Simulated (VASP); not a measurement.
VASP runs on SiC (zinc blende) share one base input (PBE GGA, plane waves, VASP's PBE PAW potentials (set 64)) and change the settings named in each case.

**POSCAR**
```
SiC
1
    0.0000000000     2.1800000000     2.1800000000
    2.1800000000     0.0000000000     2.1800000000
    2.1800000000     2.1800000000     0.0000000000
Si C
1 1
Direct
  0.0000000000   0.0000000000   0.0000000000
  0.2500000000   0.2500000000   0.2500000000
```

### KPOINTS
```
Automatic
0
gamma
 9 9 9
```

INCAR:
```
SYSTEM = SiC
PREC = Accurate; ENCUT = 520; LREAL = .FALSE.
LASPH = .TRUE.
EDIFF = 1E-6; NELM = 100; ALGO = Normal
ISMEAR = 0; SIGMA = 0.05
GGA = PE
ISIF = 2
LWAVE = .FALSE.; LCHARG = .FALSE.
```

POTCAR, in this order: Si C (PBE.64 set). Program: vasp_std.

| change | E(σ→0) (eV/atom) | pressure (GPa) | gap on the mesh (eV) | electronic steps |
|---|---|---|---|---|
| base run | -7.5290 | 2.91 | 1.50 | 12 |
| EDIFF = 1E-2 | -7.5288 | 3.16 | 1.51 | 8 |
| EDIFF = 1E-3 | -7.5289 | 2.88 | 1.50 | 9 |
| EDIFF = 1E-4 | -7.5290 | 2.93 | 1.50 | 11 |
| EDIFF = 1E-5 | -7.5290 | 2.93 | 1.50 | 11 |
| EDIFF = 1E-8 | -7.5290 | 2.90 | 1.50 | 14 |

The compound is SiC in the zinc blende structure. The cell was not relaxed at this level.
